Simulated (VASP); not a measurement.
CdF₂ (fluorite):

```
CELL_PARAMETERS angstrom
      0.00000     2.69500     2.69500
      2.69500     0.00000     2.69500
      2.69500     2.69500     0.00000
ATOMIC_POSITIONS crystal
  Cd 0.00000 0.00000 0.00000
  F  0.25000 0.25000 0.25000
  F  0.75000 0.75000 0.75000
```

The lowest empty band near Γ, direction [111], from PBE with spin-orbit coupling in VASP (PAW); its two spin partners are averaged. The gap over the points computed is 3.06 eV, and the next band on that side lies 9.24 eV away at the edge.

Run with 520 eV cut-off, 8×8×8 Γ-centred mesh, Gaussian smearing of 0.050 eV, potentials Cd F.

| distance from the edge in k (1/Å) | distance in energy (meV) |
|---|---|
| 0.018 | 3.3 |
| 0.025 | 6.3 |
| 0.035 | 12.4 |
| 0.050 | 25.2 |
| 0.070 | 49.0 |

Problem. Fit E(1 + αE) = ħ²k²/2m* (ħ²/2m0 = 3.810 eV Å²) and predict the row at 0.095 1/Å.

Solution. The rows don't resolve α, so a parabola serves: the electron mass is m* = 0.380 m0, and so 90.5 meV. The run gave 89.5 meV, -1.0 meV from the fit.

Left out are points under 3 meV from the edge, since the levels carry 0.1 meV, and points farther than half the way to the next band.

The compound is CdF2 in the fluorite structure. The cell was not relaxed at this level.
